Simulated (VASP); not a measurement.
**A VASP study of SbP (BLYP + D3(BJ)): structure first, properties next**

Aim: relax SbP, then compute properties on the relaxed cell. The steps: full relaxation (BLYP + D3(BJ)), second relaxation, single point with fields (BLYP + D3(BJ)), band structure (BLYP + D3(BJ)), density of states (BLYP + D3(BJ)), field gradients at the nuclei (BLYP + D3(BJ)), vibrations at Γ (BLYP + D3(BJ)) and independent-particle dielectric function (BLYP + D3(BJ)). The cell is invented: it takes the structure of COD entry 9001315, SbAs (space group 166 there), with some of its atoms replaced by other elements, volume scaled by an estimate. It may not be a known or stable phase.

Calculated with VASP 6.6.1; BLYP with D3(BJ); plane waves and PAW (Sb, P); invented cell.

This is a report of a sequence of runs, with most program output left out.

### 1. Set-up

Before any relaxation, the start is as follows. The structure is trigonal, space group R-3m (No. 166). The conventional cell has a = 4.001 Å, b = 4.001 Å, c = 10.772 Å, α = 90.00°, β = 90.00°, γ = 120.00°. Sb has 6 P at 2.93 Å nearest. Nearest to P lie 6 Sb at 2.93 Å. It derives from SbAs. it takes the structure of COD entry 9001315, SbAs (space group 166 there), with some of its atoms replaced by other elements, volume scaled by an estimate. Farther neighbours are not listed.

Structure file:

```cif
data_structure
_symmetry_space_group_name_H-M 'P 1'
_symmetry_Int_Tables_number 1
_cell_length_a 4.2695
_cell_length_b 4.2695
_cell_length_c 4.2695
_cell_angle_alpha 55.885
_cell_angle_beta 55.885
_cell_angle_gamma 55.885
_cell_volume 49.78
loop_
_atom_site_label
_atom_site_type_symbol
_atom_site_fract_x
_atom_site_fract_y
_atom_site_fract_z
_atom_site_occupancy
Sb1 Sb 0.50000 0.50000 0.50000 1
P2 P 0.00000 0.00000 0.00000 1
```

### 2. Full relaxation (BLYP + D3(BJ))

The start need not lie at this functional's minimum. ISIF = 3 frees volume, shape and positions, and EDIFFG sets the threshold on forces and stress at which the search stops. BLYP comes from molecular chemistry and underbinds dense solids. A dispersion term adds the long-range attraction that semilocal functionals lack. D3 with Becke-Johnson damping keeps a finite attraction at short range.

INCAR reads:

```
SYSTEM = SbP
PREC = Accurate
ENCUT = 400
EDIFF = 1E-06
NELM = 100
ISMEAR = 0
SIGMA = 0.05
LREAL = .FALSE.
ALGO = Normal
GGA = B5
ALDAX = 1
AGGAX = 1
AGGAC = 1
ALDAC = 0
IVDW = 12
VDW_S6 = 1
VDW_S8 = 2.6996
VDW_A1 = 0.4298
VDW_A2 = 4.2359
LORBIT = 11
LWAVE = .FALSE.
LCHARG = .FALSE.
IBRION = 2
NSW = 60
ISIF = 3
EDIFFG = -0.01
```

POSCAR reads:

```
SbP
1.0
    2.0006160000      1.1550560000      3.5905560000
   -2.0006160000      1.1550560000      3.5905560000
    0.0000000000     -2.3101120000      3.5905560000
Sb P
1 1
Direct
    0.5000000000      0.5000000000      0.5000000000
    0.0000000000      0.0000000000      0.0000000000
```

KPOINTS reads:

```
Automatic mesh
0
Gamma
6 6 6
0 0 0
```

Potentials, in the order of the species: Sb and P (PBE family, release 64).

Command:

```
$ mpirun -np 1 vasp_std
```

Run time: 36 s. Hardware: 1 MPI rank of Intel Xeon 6975P-C (Granite Rapids), shared host; peak memory 0.17 GiB.

The k-mesh is coarse for a metal. The PAW data sets were made with PBE, which is usual practice but a small mismatch for other functionals. After so large a change of volume the plane waves of the start cell no longer fit, so the final stress carries a basis-set error. The run keeps the 12 symmetry operations of its start, so it cannot find a distortion of lower symmetry.

Relaxation path:

```tsv
step	energy less that of the first step (eV)	largest force (eV/Å)	pressure (GPa)	volume (Å³)
1	0.0000	0.0000	-7.55	49.78
2	-0.1694	0.0000	3.98	41.77
3	-0.1864	0.0000	0.43	43.46
4	-0.1864	0.0000	0.65	43.34
5	-0.1997	0.0000	0.48	43.55
6	-0.2026	0.0000	0.34	43.65
7	-0.2041	0.0000	0.08	43.84
8	-0.2041	0.0000	0.07	43.85
```

```tsv
conventional cell, symmetrised	before	after	change
a (Å)	4.001	3.961	-1.0 %
b (Å)	4.001	3.961	-1.0 %
c (Å)	10.772	9.681	-10.1 %
volume (Å³/atom)	24.89	21.92	-11.9 %
```

The relaxed structure:

```cif
data_structure
_symmetry_space_group_name_H-M 'P 1'
_symmetry_Int_Tables_number 1
_cell_length_a 3.9552
_cell_length_b 3.9552
_cell_length_c 3.9552
_cell_angle_alpha 60.098
_cell_angle_beta 60.098
_cell_angle_gamma 60.098
_cell_volume 43.85
loop_
_atom_site_label
_atom_site_type_symbol
_atom_site_fract_x
_atom_site_fract_y
_atom_site_fract_z
_atom_site_occupancy
Sb1 Sb 0.50000 0.50000 0.50000 1
P2 P 0.00000 0.00000 0.00000 1
```

Numbers from this step:

* electrons: 10
* bands: 9
* irreducible k-points: 32
* symmetry operations: 12
* free energy (TOTEN): -9.694 eV
* energy at zero smearing: -9.693 eV
* Fermi energy: 9.014 eV
* pressure: 0.06870 GPa
* metallic: yes
* SCF cycles over all ionic steps: 53

It ends with forces that vanish by symmetry and a pressure of 0.07 GPa.

### 3. Second relaxation

The basis stayed that of the start cell while the cell moved. A rerun from the cell reached resets it; the error of the finite cutoff stays.

INCAR is that of step 2.

POSCAR reads:

```
SbP
1.0
    1.9805425052      1.1434665690      3.2270554630
   -1.9805425052      1.1434665690      3.2270554630
    0.0000000000     -2.2869331380      3.2270554630
Sb P
1 1
Direct
    0.5000000000      0.5000000000      0.5000000000
    0.0000000000      0.0000000000      0.0000000000
```

KPOINTS is that of step 2.

Command:

```
$ mpirun -np 1 vasp_std
```

The job ended after 14 s (1 MPI rank; peak memory 0.17 GiB).

Little changed from the start: no atom moved by 0.005 Å and no cell edge by 0.1 %.

Numbers from this step:

```
Fermi energy                    : 8.993 eV
pressure                        : -0.03336 GPa
SCF cycles over all ionic steps : 17
```

It ends with forces that vanish by symmetry and a pressure of -0.03 GPa. The volume moved by only 0.15 %, so the volume is settled.

### 4. Single point with fields (BLYP + D3(BJ))

The relaxed cell gets a fresh self-consistent run, on a basis set for its own volume, to fix the density and to check the remaining stress.

INCAR: that of step 3 with these lines changed.

```diff
@@ -21,6 +21,5 @@
 LWAVE = .FALSE.
-LCHARG = .FALSE.
-IBRION = 2
-NSW = 60
-ISIF = 3
-EDIFFG = -0.01
+LCHARG = .TRUE.
+ISIF = 2
+LELF = .TRUE.
+LVHAR = .TRUE.
```

POSCAR reads:

```
SbP
1.0
    1.9815524915      1.1440496846      3.2284667038
   -1.9815524915      1.1440496846      3.2284667038
    0.0000000000     -2.2880993691      3.2284667038
Sb P
1 1
Direct
    0.5000000000      0.5000000000      0.5000000000
    0.0000000000      0.0000000000      0.0000000000
```

KPOINTS is that of step 3.

Command:

```
$ mpirun -np 1 vasp_std
```

It took 12 s on 1 MPI rank; peak memory 0.16 GiB.

This step gave:

| Property | Result |
| --- | --- |
| SCF cycles | 12 |
| pressure | -0.03158 GPa |

Valence electrons inside each PAW sphere by angular momentum. Sphere charges, by row:

```tsv
atom	s (e)	p (e)	d (e)	tot (e)
Sb1	1.262	1.052	0.061	2.375
P2	1.105	1.366	0	2.471
```

Valence density in the ac plane of the cell as run, not the conventional one, at fractional y = 0.000, with atoms of P within 0.2 Å of it. It is the smooth field of the valence electrons, not physical close to the nuclei.

Values in e/Å³, 13 rows by 14 columns, each cell a mean:
```
 0.08  0.22  0.62  0.62  0.38  0.20  0.12  0.09  0.09  0.14  0.25  0.46  0.66  0.49
 0.59  0.56  0.68  0.64  0.42  0.23  0.14  0.09  0.09  0.11  0.17  0.30  0.51  0.65
 0.58  0.65  0.64  0.54  0.38  0.23  0.15  0.10  0.09  0.09  0.11  0.17  0.27  0.42
 0.33  0.40  0.43  0.38  0.29  0.20  0.14  0.10  0.09  0.09  0.09  0.11  0.15  0.22
 0.16  0.20  0.23  0.23  0.19  0.15  0.12  0.09  0.09  0.09  0.09  0.09  0.10  0.12
 0.10  0.12  0.13  0.14  0.13  0.11  0.10  0.09  0.09  0.09  0.09  0.09  0.09  0.09
 0.09  0.09  0.09  0.10  0.10  0.09  0.09  0.09  0.09  0.11  0.12  0.12  0.11  0.10
 0.12  0.10  0.09  0.09  0.09  0.09  0.09  0.10  0.11  0.15  0.18  0.19  0.18  0.16
 0.22  0.16  0.11  0.10  0.09  0.09  0.09  0.11  0.14  0.20  0.27  0.33  0.34  0.30
 0.44  0.32  0.20  0.13  0.10  0.09  0.09  0.12  0.16  0.26  0.40  0.53  0.59  0.56
 0.66  0.55  0.34  0.20  0.13  0.09  0.09  0.11  0.16  0.29  0.48  0.65  0.69  0.67
 0.36  0.62  0.58  0.35  0.19  0.11  0.09  0.10  0.14  0.26  0.47  0.67  0.54  0.25
-0.17  0.31  0.66  0.50  0.28  0.14  0.10  0.09  0.11  0.20  0.38  0.63  0.56  0.05
```
Columns run along a (4.0 Å), rows up along c (4.0 Å). Atoms in or near the plane, at fractional coordinates: P at (0.00, 0.00).

ELF in the ac plane of the cell as run, not the conventional one, at fractional y = 0.000, with atoms of P within 0.2 Å of it. It is the smooth field of the valence electrons, not physical close to the nuclei.

Values, 13 rows by 14 columns, each cell a mean:
```
0.39 0.46 0.70 0.80 0.72 0.46 0.22 0.10 0.12 0.29 0.57 0.76 0.77 0.62
0.68 0.66 0.74 0.80 0.76 0.54 0.30 0.14 0.12 0.20 0.39 0.64 0.78 0.78
0.80 0.80 0.80 0.80 0.73 0.55 0.34 0.19 0.16 0.17 0.23 0.38 0.61 0.74
0.67 0.74 0.76 0.73 0.65 0.47 0.30 0.19 0.17 0.18 0.18 0.22 0.35 0.51
0.35 0.47 0.54 0.54 0.46 0.32 0.20 0.15 0.15 0.18 0.17 0.15 0.16 0.21
0.14 0.21 0.28 0.31 0.28 0.19 0.13 0.10 0.12 0.16 0.18 0.16 0.12 0.11
0.10 0.11 0.15 0.18 0.19 0.15 0.11 0.10 0.12 0.19 0.24 0.24 0.19 0.14
0.22 0.15 0.14 0.16 0.18 0.16 0.13 0.14 0.19 0.31 0.42 0.46 0.43 0.34
0.50 0.35 0.22 0.18 0.18 0.18 0.17 0.20 0.30 0.48 0.62 0.69 0.70 0.64
0.75 0.66 0.46 0.28 0.19 0.17 0.17 0.23 0.38 0.61 0.74 0.79 0.80 0.79
0.78 0.79 0.69 0.47 0.26 0.15 0.14 0.21 0.38 0.64 0.78 0.80 0.76 0.74
0.54 0.72 0.79 0.69 0.44 0.19 0.11 0.14 0.29 0.59 0.77 0.79 0.64 0.48
0.27 0.52 0.76 0.78 0.61 0.30 0.13 0.10 0.19 0.47 0.73 0.79 0.66 0.37
```
Columns run along a (4.0 Å), rows up along c (4.0 Å). Atoms in or near the plane, at fractional coordinates: P at (0.00, 0.00).

Electrostatic potential energy in the ac plane of the cell as run, not the conventional one, at fractional y = 0.000, with atoms of P within 0.2 Å of it. With pseudopotentials it is smooth inside the atoms' cores, unlike the true potential.

Ten even steps from '0' (-86 eV) to '9' (1 eV), each cell a mean:
```
00279999999851
21379999999985
76789999999999
99999999999999
99999999999999
99999999999999
99999999999999
99999999999999
99999999999999
89999999999877
58999999998643
03799999998510
00489999999620
```
Columns run along a (4.0 Å; values clipped at the 3rd and 97th percentile), rows up along c (4.0 Å). Atoms in or near the plane, at fractional coordinates: P at (0.00, 0.00).

In this run the pressure is -0.03 GPa, small enough to go on.

### 5. Band structure (BLYP + D3(BJ))

Levels along the symmetry lines show where the bands peak and cross; KPOINTS_OPT computes them in the converged potential.

INCAR: that of step 4 with these lines changed.

```diff
@@ -21,5 +21,2 @@
 LWAVE = .FALSE.
-LCHARG = .TRUE.
-ISIF = 2
-LELF = .TRUE.
-LVHAR = .TRUE.
+LCHARG = .FALSE.
```

POSCAR is that of step 4.

KPOINTS is that of step 4.

KPOINTS_OPT reads:

```
Line mode
16
Line-mode
Reciprocal
  0.00000000   0.00000000   0.00000000 GAMMA
  0.50000000   0.00000000   0.00000000 L

  0.50000000   0.00000000   0.00000000 L
  0.50000000   0.25038217  -0.25038217 B1

  0.74961783   0.50000000   0.25038217 B
  0.50000000   0.50000000   0.50000000 Z

  0.50000000   0.50000000   0.50000000 Z
  0.00000000   0.00000000   0.00000000 GAMMA

  0.00000000   0.00000000   0.00000000 GAMMA
  0.37519109   0.00000000  -0.37519109 X

  0.62480891   0.37519109   0.00000000 Q
  0.50000000   0.50000000   0.00000000 F

  0.50000000   0.50000000   0.00000000 F
  0.62480891   0.62480891   0.25038217 P1

  0.62480891   0.62480891   0.25038217 P1
  0.50000000   0.50000000   0.50000000 Z

  0.50000000   0.00000000   0.00000000 L
  0.74961783   0.37519109   0.37519109 P
```

Command:

```
$ mpirun -np 1 vasp_std
```

It took 17 s on 1 MPI rank; peak memory 0.17 GiB.

Within 0.02 Å the cell has space group Fm-3m; at a tight tolerance a small distortion makes it R-3m. Spin-orbit coupling is off here; with elements this heavy it splits and shifts levels by tenths of an eV or more.

The electronic bands at the labelled points (eV, zero at the Fermi level; # counts the bands kept):

```tsv
point	#1	#2	#3	#4	#5	#6
Γ	-4.40	-2.42	-2.42	-2.39	3.62	3.63
0.47 of the way	-7.24	-2.28	-2.26	-0.90	1.35	1.35
L	-10.81	-1.67	-1.66	-0.67	-0.66	-0.21
0.53 of the way	-10.34	-4.69	-4.49	-0.74	-0.11	3.45
B1	-9.77	-6.03	-6.02	-0.54	0.28	4.96
jump to B	-9.77	-6.03	-6.02	-0.54	0.28	4.96
0.47 of the way	-10.33	-4.69	-4.49	-0.76	-0.14	3.42
Z	-10.80	-1.68	-1.68	-0.69	-0.69	-0.23
0.47 of the way	-7.75	-2.23	-2.23	-0.76	0.97	0.97
Γ	-4.40	-2.42	-2.42	-2.39	3.62	3.63
0.47 of the way	-7.68	-4.00	-1.45	-0.03	0.15	0.31
X	-9.65	-6.48	-3.94	-3.33	3.07	3.40
jump to Q	-9.65	-6.48	-3.94	-3.33	3.07	3.40
0.53 of the way	-8.46	-6.87	-4.42	-4.20	2.36	4.73
F	-7.95	-6.98	-4.57	-4.55	1.91	5.55
0.47 of the way	-8.46	-6.87	-4.44	-4.19	2.37	4.73
P1	-9.65	-6.48	-3.95	-3.33	3.05	3.40
0.47 of the way	-10.44	-4.71	-3.05	-2.24	1.22	2.03
Z	-10.80	-1.68	-1.68	-0.69	-0.69	-0.23
jump to L	-10.81	-1.67	-1.66	-0.67	-0.66	-0.21
0.47 of the way	-10.53	-4.30	-2.87	-2.04	0.94	1.74
P	-9.65	-6.48	-3.95	-3.33	3.05	3.40
```

Of the projections kept (Sb, P), the largest for each band there; the rest of the weight can lie on other orbitals:

```tsv
point	#1	#2	#3	#4	#5	#6
Γ	Sb 0.50	P 0.63	P 0.63	P 0.64	Sb 0.70	Sb 0.70
L	Sb 0.90	P 0.92	P 0.92	Sb 1.00	Sb 1.00	Sb 0.56
B1	Sb 0.96	Sb 0.52	Sb 0.52	P 0.77	Sb 0.85	P 0.73
B	Sb 0.96	Sb 0.52	Sb 0.52	P 0.77	Sb 0.85	P 0.73
Z	Sb 0.90	P 0.92	P 0.92	Sb 1.00	Sb 1.00	Sb 0.56
Γ	Sb 0.50	P 0.63	P 0.63	P 0.64	Sb 0.70	Sb 0.70
```

There is no gap at this level.

### 6. Density of states (BLYP + D3(BJ))

A density of states needs more k-points than a total energy; ISMEAR = -5 takes tetrahedra, and LORBIT projects the states on the PAW spheres. The mesh is finer than in the run before.

INCAR: that of step 5 with these lines changed.

```diff
@@ -5,3 +5,3 @@
 NELM = 100
-ISMEAR = 0
+ISMEAR = -5
 SIGMA = 0.05
@@ -22 +22,2 @@
 LCHARG = .FALSE.
+NEDOS = 2001
```

POSCAR is that of step 5.

KPOINTS reads:

```
Automatic mesh
0
Gamma
9 9 9
0 0 0
```

Command:

```
$ mpirun -np 1 vasp_std
```

It took 21 s on 1 MPI rank; peak memory 0.18 GiB.

With tetrahedra the forces and stress of a metal are not exact derivatives of the energy.

Numbers from this step:

```
SCF cycles             : 13
irreducible k-points   : 85
free energy (TOTEN)    : -9.706 eV
Fermi energy           : 8.702 eV
pressure               : 0.3784 GPa
DOS at the Fermi level : 0.1693 states/eV/cell
```

The density of states has structure finer than the step of the table below, so its rows give means over 1 eV, whole bins alone (the curve runs from -12.0 to 4.35 eV). Peaks (eV: height): total -2.1: 1.40, 0.9: 1.44, 2.9: 1.75, 3.8: 1.54; P p -2.1: 0.367, -0.9: 0.276, 2.9: 0.282, 4.1: 0.320; Sb p -4.0: 0.245, 0.9: 0.425, 2.9: 0.269, 3.8: 0.268; Sb s -11.1: 0.173, -9.8: 0.584, -0.9: 0.0994; P s -11.1: 0.469, -10.5: 0.483, -8.0: 0.122, 0.9: 0.0682.

States under -12.0 eV and over 4.3 eV are left out. Table of density of states by energy, zero at the Fermi level; means over each step; values in states/eV/cell:

```tsv
energy (eV)	total	P p	Sb p	Sb s	P s	Sb d
-11	0.963	0.00656	0.0260	0.126	0.354	0.00243
-10	0.499	0.0186	0.00708	0.198	0.0628	6.3e-4
-9	0.747	0.0264	0.0137	0.287	0.118	0.00118
-8	0.477	0.0169	0.0112	0.159	0.109	0.00108
-7	0.207	0.0100	0.00711	0.0618	0.0523	3.8e-4
-6	0.441	0.0619	0.0653	0.0310	0.0265	9.5e-4
-5	0.780	0.136	0.132	0.0187	0.0163	0.00325
-4	1.24	0.252	0.217	0.0163	0.0133	0.00707
-3	1.27	0.286	0.206	0.0258	0.0195	0.0113
-2	1.19	0.302	0.163	0.0391	0.0223	0.0160
-1	1.01	0.217	0.149	0.0767	0.0320	0.0147
0	0.407	0.0581	0.0999	0.0192	0.0160	0.00494
1	1.12	0.136	0.321	0.0203	0.0511	0.0157
2	0.959	0.163	0.213	0.0345	0.0415	0.0188
3	1.33	0.229	0.215	0.0395	0.0306	0.0432
```

The finer mesh and the other smearing move the Fermi level by -0.29 eV from the 6×6×6 run, one measure of the sampling error in the zero of the bands above. Of the states within 0.3 eV of the Fermi level, the largest shares in the PAW spheres are Sb p 23 %, P p 15 % and Sb s 6 %. The rest lies in smaller channels or between the spheres.

### 7. Field gradients at the nuclei (BLYP + D3(BJ))

Field gradients probe how far the charge around each nucleus departs from cubic symmetry; LASPH keeps the non-spherical terms inside the spheres.

INCAR: that of step 6 with these lines changed.

```diff
@@ -3,5 +3,5 @@
 ENCUT = 400
-EDIFF = 1E-06
+EDIFF = 1E-07
 NELM = 100
-ISMEAR = -5
+ISMEAR = 0
 SIGMA = 0.05
@@ -22,2 +22,3 @@
 LCHARG = .FALSE.
-NEDOS = 2001
+LEFG = .TRUE.
+LASPH = .TRUE.
```

POSCAR is that of step 6.

KPOINTS reads:

```
Automatic mesh
0
Gamma
6 6 6
0 0 0
```

Command:

```
$ mpirun -np 1 vasp_std
```

Elapsed: 11 s, on 1 MPI rank; peak memory 0.16 GiB.

Numbers from this step:

* SCF cycles: 14
* irreducible k-points: 32
* free energy (TOTEN): -9.694 eV
* Fermi energy: 8.993 eV
* pressure: -0.03383 GPa

Electric field gradients, by row:

```tsv
atom	Vxx (V/Å²)	Vyy (V/Å²)	Vzz (V/Å²)	asymmetry
Sb1	-0.083	-0.083	0.166	0.003
P2	0.344	0.344	-0.688	0
```

The largest gradient, -0.69 V/Å², sits on P2; the stable nuclei of P have no quadrupole moment in their ground state, so NMR and NQR don't see it.

[end of part 1 of 2]

[Lines on the potential files, build, host, timing and source positions are cut from VASP's logs without a mark.]

[Logs are printed without paths, hosts, clocks, repeated set-up lines and the standing remarks that a program may print on its own settings, such as how far it seeks lower states.]

[Hosts, paths, dates, database ids (printed as entryN), source tags and the programs' standing remarks are cut or masked in the printed files.]

[A measured line is paired with the nearest computed mode of its activity, which favours agreement.]

[In band tables of VASP the shares of atoms and orbitals are scaled to a sum of 1 inside the atoms' spheres.]
